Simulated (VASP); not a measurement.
OSZICAR of a VASP run on CaF$_{2}$:

**OSZICAR**
```
       N       E                     dE             d eps       ncg     rms          rms(c)
DAV:   1    -0.515054743407E+02   -0.51505E+02   -0.22325E-04   850   0.103E-01    0.232E-02
DAV:   2    -0.515054644742E+02    0.98664E-05   -0.75652E-05   872   0.673E-02    0.536E-03
DAV:   3    -0.515054644141E+02    0.60124E-07   -0.11160E-05   869   0.241E-02    0.398E-03
DAV:   4    -0.515054640853E+02    0.32878E-06   -0.12328E-06   616   0.106E-02
   1 F= -.51505464E+02 E0= -.51505464E+02  d E =-.124096E-24
```

Question: Which electronic solver shows in the log?

Answer: It is blocked Davidson (ALGO = Normal, or the opening steps of other solvers). The INCAR had ALGO = Normal.

Question: Can the final energy be trusted as converged?

Answer: Self-consistency was reached. It stopped with EDIFF = 1E-6, NELM = 100 (PBE GGA, plane waves, VASP's PBE PAW potentials (set 64)).

The cell is a thin slab with vacuum, built from CaF2 (fluorite).
